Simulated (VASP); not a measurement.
# TiRe2 (I4/mmm) in VASP: single point with PBEsol

Aim: the single point of TiRe2 with PBEsol.

All numbers are computed with VASP 6.6.1; they aren't measurements. Logs are shortened: lines on timing, memory, paths and dates and some standing lists are left out, and cuts for length are marked.

## (1) The structure

It takes space group I4/mmm (No. 139, tetragonal). The conventional cell has a = 3.154 Å, b = 3.154 Å, c = 9.462 Å, α = 90.00°, β = 90.00°, γ = 90.00°. Around Ti (site symmetry 4/mmm) lie 8 Re at 2.73 Å. Around Re (site symmetry 4mm) lie 4 Ti at 2.73 Å and 4 Re at 2.73 Å.

The cell was built by a generator and needn't be a form met in nature.

## (2) Single point, PBEsol

Input file INCAR:

```
ALGO = Normal
EDIFF = 1E-6
ENCUT = 520
GGA = PS
ISIF = 2
ISMEAR = 0
LASPH = True
LCHARG = False
LREAL = False
LWAVE = False
NBANDS = 20
NELM = 60
PREC = Accurate
SIGMA = 0.1
```

Input file KPOINTS:

```
k-points
0
Gamma
  6 6 6
```

Input file POSCAR:

```
TiRe2
1.0
    3.1539100000      0.0000000000      0.0000000000
    0.0000000000      3.1539100000      0.0000000000
    1.5769500000      1.5769500000      4.7308600000
Ti Re
1 2
Direct
    0.0000000000      0.0000000000      0.0000000000
    0.6666666700      0.6666666700      0.6666666700
    0.3333333300      0.3333333300      0.3333333300
```

Potentials or basis: VASP PAW PBE potentials, release 64 (Ti_sv, Re).

The run is started by

```sh
cat potpaw_PBE.64/Ti_sv/POTCAR potpaw_PBE.64/Re/POTCAR > POTCAR
mpirun -np 1 vasp_std > vasp.out
```

OUTCAR:

```text
EDIFF = 1E-6
   ENCUT = 520
   GGA = PS
   ISIF = 2
   ISMEAR = 0
   LASPH = True
   LREAL = False
   NELM = 60
   PREC = Accurate

 ion  position               nearest neighbor table
   1  0.000  0.000  0.000-   2 2.73   3 2.73   2 2.73   2 2.73   3 2.73   3 2.73   2 2.73   3 2.73
                             3 3.15   2 3.15
   2  0.667  0.667  0.667-   1 2.73   3 2.73   1 2.73   1 2.73   3 2.73   3 2.73   3 2.73   1 2.73
                             3 3.15   1 3.15
   3  0.333  0.333  0.333-   1 2.73   2 2.73   1 2.73   1 2.73   2 2.73   2 2.73   2 2.73   1 2.73
                             2 3.15   1 3.15

  LATTYP: Found a body centered tetragonal cell.
 ALAT       =     3.1539100000
 C/A-ratio  =     2.9999968293

  Lattice vectors:

 A1 = (   1.5769600000,  -1.5769500000,  -4.7308600000)
 A2 = (  -1.5769500000,   1.5769600000,  -4.7308600000)
 A3 = (   1.5769500000,   1.5769500000,   4.7308600000)

Analysis of symmetry for initial positions (statically):
=====================================================================
 Subroutine PRICEL returns:
 Original cell was already a primitive cell.

 Routine SETGRP: Setting up the symmetry group for a
 body centered tetragonal supercell.

 Subroutine GETGRP returns: Found 16 space group operations
 (whereof 16 operations were pure point group operations)
 out of a pool of 16 trial point group operations.

The static configuration has the point symmetry D_4h.

Analysis of symmetry for dynamics (positions and initial velocities):
=====================================================================
 Subroutine PRICEL returns:
 Original cell was already a primitive cell.

 Routine SETGRP: Setting up the symmetry group for a
 body centered tetragonal supercell.

 Subroutine GETGRP returns: Found 16 space group operations
 (whereof 16 operations were pure point group operations)
 out of a pool of 16 trial point group operations.

The dynamic configuration has the point symmetry D_4h.

 Subroutine INISYM returns: Found 16 space group operations
 (whereof 16 operations are pure point group operations),
 and found     1 'primitive' translations

----------------------------------------------------------------------------------------

[... 90 lines left out ...]
   LSORBIT =      F    spin-orbit coupling
   LASPH  =      T    aspherical Exc in radial PAW
   ENCUT  =  520.0 eV  38.22 Ry    6.18 a.u.   5.86  5.86  9.72*2*pi/ulx,y,z
   NELM   =     60;   NELMIN=  2; NELMDL= -5     # of ELM steps
   EDIFF  = 0.1E-05   stopping-criterion for ELM
   LREAL  =      F    real-space projection
   EDIFFG = 0.1E-04   stopping-criterion for IOM
   NSW    =      0    number of steps for IOM
   IBRION =     -1    ionic relax: 0-MD 1-quasi-New 2-CG
   NFREE  =      0    steps in history (QN), initial steepest desc. (CG)
   ISIF   =      2    stress and relaxation
   ISYM   =      2    0-nonsym 1-usesym 2-fastsym
   POTIM  = 0.5000    time-step for ionic-motion
   TEBEG  =    0.0;   TEEND  =   0.0 temperature during run
   PSTRESS=    0.0 pullay stress
   NELECT =      26.0000    total number of electrons
   NUPDOWN=      -1.0000    fix difference up-down
   EMIN   =  10.00;   EMAX   =-10.00  energy-range for DOS
   EFERMI =   0.00;   METHOD = LEGACY
   ISMEAR =     0;   SIGMA  =   0.10  broadening in eV -4-tet -1-fermi 0-gaus
   EFERMI_NEDOS =   21; number of points for ismear=-14 and -15
   IALGO  =     38    algorithm
   IMIX   =      4    mixing-type and parameters
     AMIX     =   0.40;   BMIX     =  1.00
     AMIX_MAG =   1.60;   BMIX_MAG =  1.00
  volume/ion in A,a.u.               =      15.69       105.86
  Fermi-wavevector in a.u.,A,eV,Ry     =   1.343341  2.538547 24.552611  1.804566
  Thomas-Fermi vector in A             =   2.471423
   LORBIT       =      0    0 simple, 1 ext, 2 COOP (PROOUT), +10 PAW based schemes
   GGA     = PS    functional components
   LHFCALC =     F    Hartree Fock is set to
   AEXX    =    0.0000 exact exchange contribution
   IVDW    =     0    specifies the selected vdW correction
   LEPSILON=     F    determine dielectric tensor
   LRPA    =     F    only Hartree local field effects (RPA)
 non-spin polarized calculation
 Gauss-broadening in eV      SIGMA  =   0.10
  energy-cutoff  :      520.00
  volume of cell :       47.06
 maximum number of plane-waves:      1288
   NGX = 11   NGY = 11   NGZ = 19

 number of electron      25.9999998 magnetization

 Free energy of the ion-electron system (eV)
  ---------------------------------------------------
  ext. energy  EPLUGINS =         0.00000000
  ---------------------------------------------------
  free energy    TOTEN  =       -35.92814622 eV

  energy without entropy =      -35.91912404  energy(sigma->0) =      -35.92363513

 E-fermi :   8.0817     XC(G=0): -13.0529

 val. band max:        8.0272275866   @ k =   0.1667   0.0000  -0.0000
 cond. band min:       8.0869864521   @ k =   0.3333   0.0000   0.1667
 fundamental gap:      0.0597588655
 Fermi energy:         8.0816944364

 k-point     1 :       0.0000    0.0000    0.0000
  band No.  band energies     occupation
      1     -48.5840      2.00000
      2     -24.9738      2.00000
      3     -24.8506      2.00000
      4     -24.8506      2.00000
      5      -0.8744      2.00000
      6       3.2324      2.00000
[... 541 lines left out ...]
     19      11.1804      0.00000
     20      11.3312      0.00000

 [... further k-points ...]

------------------------ aborting loop because EDIFF is reached ----------------------------------------

  FORCE on cell =-STRESS in cart. coord.  units (eV):
  Direction    XX          YY          ZZ          XY          YZ          ZX
  --------------------------------------------------------------------------------------
  -------------------------------------------------------------------------------------
  Total       -5.8993203     -5.8993203     -4.7656934     -0.0000000      0.0000050      0.0000050
  in kB     -200.8509406   -200.8509406   -162.2549640     -0.0000000      0.0001715      0.0001715
  external PRESSURE =    -187.9856150 kB  Pullay stress =       0.0000000 kB

 VOLUME and BASIS-vectors are now :
 -----------------------------------------------------------------------------
  energy-cutoff  :      520.00
  volume of cell :       47.06
      direct lattice vectors                 reciprocal lattice vectors
     3.153910000  0.000000000  0.000000000     0.317066752  0.000000000 -0.105688694
     0.000000000  3.153910000  0.000000000     0.000000000  0.317066752 -0.105688694
     1.576950000  1.576950000  4.730860000     0.000000000  0.000000000  0.211378058

 POSITION                                       TOTAL-FORCE (eV/Angst)
 -----------------------------------------------------------------------------------
      0.00000      0.00000      0.00000         0.000000      0.000000      0.000000
      3.15391      3.15391      3.15391         0.000001      0.000001     -0.516721
      1.57695      1.57695      1.57695        -0.000001     -0.000001      0.516721
 -----------------------------------------------------------------------------------
    total drift:                                0.000000     -0.000000     -0.000000

  FREE ENERGIE OF THE ION-ELECTRON SYSTEM (eV)
  ---------------------------------------------------
  free  energy   TOTEN  =       -35.9281462202 eV

  energy  without entropy=      -35.9191240407  energy(sigma->0) =      -35.92363513
```

OSZICAR:

```text
N       E                     dE             d eps       ncg     rms          rms(c)
DAV:   1     0.156858935494E+03    0.15686E+03   -0.13008E+04  2232   0.165E+03
DAV:   2    -0.230956747919E+02   -0.17995E+03   -0.17246E+03  1976   0.592E+02
DAV:   3    -0.379215812647E+02   -0.14826E+02   -0.14007E+02  2336   0.162E+02
DAV:   4    -0.388518799739E+02   -0.93030E+00   -0.91087E+00  2144   0.263E+01
DAV:   5    -0.389392688216E+02   -0.87389E-01   -0.87108E-01  2248   0.694E+00    0.388E+01
DAV:   6    -0.365182681334E+02    0.24210E+01   -0.62512E+00  2040   0.335E+01    0.146E+01
DAV:   7    -0.367909612208E+02   -0.27269E+00   -0.93228E+00  2368   0.423E+01    0.622E+00
DAV:   8    -0.359335294215E+02    0.85743E+00   -0.30007E+00  2312   0.192E+01    0.123E+00
DAV:   9    -0.359296838394E+02    0.38456E-02   -0.11194E-01  2024   0.280E+00    0.580E-01
DAV:  10    -0.359286813942E+02    0.10024E-02   -0.37614E-02  2300   0.225E+00    0.232E-01
DAV:  11    -0.359282757529E+02    0.40564E-03   -0.71101E-03  2352   0.840E-01    0.102E-01
DAV:  12    -0.359283338584E+02   -0.58106E-04   -0.26690E-03  2192   0.464E-01    0.103E-01
DAV:  13    -0.359281632948E+02    0.17056E-03   -0.46065E-04  2080   0.229E-01    0.342E-02
DAV:  14    -0.359281463285E+02    0.16966E-04   -0.13913E-04  2384   0.106E-01    0.106E-02
DAV:  15    -0.359281462202E+02    0.10837E-06   -0.56319E-06  1640   0.270E-02
   1 F= -.35928146E+02 E0= -.35923635E+02  d E =-.902218E-02
```

It took 43 s on 1 thread of Intel Xeon Platinum 8375C at 2.90GHz (Ice Lake), shared host; peak memory 0.17 GiB.

What came out:

```
Free energy            : -35.9281 eV
Pressure               : -18.8 GPa
Largest force          : 0.517 eV/Å
Band gap on the k mesh : none (metal or under the smearing width)
```

Forces on the atoms (eV/Å):
```
Ti   0.000  0.000  0.000
Re   0.000  0.000 -0.517
Re   0.000  0.000  0.517
```

Levels at points of the mesh, in eV from the Fermi level:
```
           k point  band 11  band 12  band 13  band 14  band 15  band 16
(0.00, 0.00, 0.00)    -1.59    -1.46     0.17     0.17     1.34     1.34
(0.50, 0.00, 0.00)    -1.99    -0.92    -0.39     0.57     0.85     1.55
(0.50, 0.50, 0.00)    -2.15    -1.00     0.57     1.40     1.64     1.77
(0.00, 0.00, 0.50)    -1.37    -0.97    -0.50    -0.50     0.31     0.37
```

Caveat: so large a pressure means that the cell lies far from this level's equilibrium, or that cutoff or potentials fall short; the potentials were made for another functional, which shifts forces and pressure.
